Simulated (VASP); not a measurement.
Computed with PBE GGA, VASP's PBE PAW potentials (set 64) (plane waves; VASP).

The input files of a VASP run:

**KPOINTS**
```
Automatic mesh
0
Gamma
8 8 8
0 0 0
```

**INCAR**
```
! general
SYSTEM =Rb
PREC   =Accurate
ENCUT  =300   ! plane-wave cut-off (eV)
LREAL  =.FALSE.
LASPH  =.TRUE.

! electronic loop
EDIFF  =1E-6
NELM   =100   ! most electronic steps
ALGO   =Normal
LMAXMIX=4   ! l cut-off of mixed one-centre charges

! smearing
ISMEAR =-1   ! Fermi-Dirac
SIGMA  =0.136   ! width (eV)

! functional
GGA    =PE   ! PBE

! ions
ISIF   =2

! output
LWAVE  =.FALSE.
LCHARG =.FALSE.
```

File POSCAR:
```
Rb
1
   -2.7685000000     2.7685000000     2.7685000000
    2.7685000000    -2.7685000000     2.7685000000
    2.7685000000     2.7685000000    -2.7685000000
Rb
1
Direct
  0.0000000000   0.0000000000   0.0000000000
```

POTCAR, in this order: Rb_sv (PBE.64 set). Program: vasp_std.

Output

### OSZICAR
```
       N       E                     dE             d eps       ncg     rms          rms(c)
DAV:   1     0.316490180863E+02    0.31649E+02   -0.27415E+03   472   0.553E+02
DAV:   2     0.696394397770E+00   -0.30953E+02   -0.30179E+02   488   0.117E+02
DAV:   3    -0.909285547639E+00   -0.16057E+01   -0.16017E+01   608   0.289E+01
DAV:   4    -0.956226810564E+00   -0.46941E-01   -0.46884E-01   736   0.420E+00
DAV:   5    -0.956548336898E+00   -0.32153E-03   -0.32152E-03   704   0.242E-01    0.123E+00
DAV:   6    -0.956756646986E+00   -0.20831E-03   -0.19256E-03   728   0.292E-01    0.744E-01
DAV:   7    -0.957469239246E+00   -0.71259E-03   -0.35697E-03   624   0.393E-01    0.479E-02
DAV:   8    -0.957567597880E+00   -0.98359E-04   -0.14045E-04   664   0.113E-01    0.120E-02
DAV:   9    -0.957573094946E+00   -0.54971E-05   -0.64255E-06   744   0.179E-02    0.478E-03
DAV:  10    -0.957572794020E+00    0.30093E-06   -0.22392E-06   576   0.980E-03
   1 F= -.95757279E+00 E0= -.92923731E+00  d E =-.566710E-01
```

### OUTCAR
```
------------------------ aborting loop because EDIFF is reached ----------------------------------------
  FORCE on cell =-STRESS in cart. coord.  units (eV):
  Direction    XX          YY          ZZ          XY          YZ          ZX
  --------------------------------------------------------------------------------------
  Total        0.1053920      0.1053920      0.1053920     -0.0000000     -0.0000000     -0.0000000
  in kB        1.9894124      1.9894124      1.9894124     -0.0000000     -0.0000000     -0.0000000
  external PRESSURE =       1.9894124 kB  Pullay stress =       0.0000000 kB
  volume of cell :       84.88
      direct lattice vectors                 reciprocal lattice vectors
    -2.768500000  2.768500000  2.768500000     0.000000000  0.180603215  0.180603215
     2.768500000 -2.768500000  2.768500000     0.180603215  0.000000000  0.180603215
     2.768500000  2.768500000 -2.768500000     0.180603215  0.180603215  0.000000000
 POSITION                                       TOTAL-FORCE (eV/Angst)
 -----------------------------------------------------------------------------------
      0.00000      0.00000      0.00000        -0.000000      0.000000     -0.000000
 -----------------------------------------------------------------------------------
    total drift:                                0.000000      0.000000      0.000000
  FREE ENERGIE OF THE ION-ELECTRON SYSTEM (eV)
  ---------------------------------------------------
  free  energy   TOTEN  =        -0.9575727940 eV

  energy  without entropy=       -0.9009018252  energy(sigma->0) =       -0.92923731
```
(Selected blocks of OUTCAR.)

**OUTCAR**
```
 val. band max:        0.1623465537   @ k =   0.2500   0.2500   0.0000

 cond. band min:       0.2555266649   @ k =   0.3750   0.1250   0.0000


 Fermi energy:         0.1696380880

 k-point     1 :       0.0000    0.0000    0.0000
  band No.  band energies     occupation
      1     -28.6941      2.00000
      2     -12.7291      2.00000
      3     -12.7291      2.00000
      4     -12.7291      2.00000
      5      -1.8883      2.00000
      6       3.9187      0.00000
      7       3.9187      0.00000
      8       3.9187      0.00000

 k-point     2 :       0.1250    0.0000    0.0000
  band No.  band energies     occupation
      1     -28.6932      2.00000
      2     -12.7476      2.00000
      3     -12.7352      2.00000
      4     -12.7293      2.00000
      5      -1.6928      2.00000
      6       3.5914      0.00000
      7       3.6678      0.00000
      8       4.1033      0.00000

 k-point     3 :       0.2500    0.0000    0.0000
  band No.  band energies     occupation
      1     -28.6912      2.00000
      2     -12.7911      2.00000
      3     -12.7494      2.00000
      4     -12.7293      2.00000
      5      -1.1373      1.99987
      6       2.6762      0.00000
      7       3.2224      0.00000
      8       4.6452      0.00000

 k-point     4 :       0.3750    0.0000    0.0000
  band No.  band energies     occupation
      1     -28.6891      2.00000
      2     -12.8335      2.00000
      3     -12.7636      2.00000
      4     -12.7294      2.00000
      5      -0.3196      1.94666
      6       1.7292      0.00002
      7       2.8902      0.00000
      8       4.7317      0.00000

 k-point     5 :       0.5000    0.0000    0.0000
  band No.  band energies     occupation
      1     -28.6882      2.00000
      2     -12.8507      2.00000
      3     -12.7693      2.00000
      4     -12.7295      2.00000
      5       0.3992      0.31202
      6       1.0099      0.00414
      7       2.7722      0.00000
...
```

Rb is a metal: band 5 crosses the Fermi level, and the space between the printed valence and conduction band edges comes only from the finite k-mesh.

The structure is a typed bcc Rb crystal with its lattice scaled by 0.98, which makes the volume 5.9 % smaller than before the scaling. The cell was held fixed in this run.
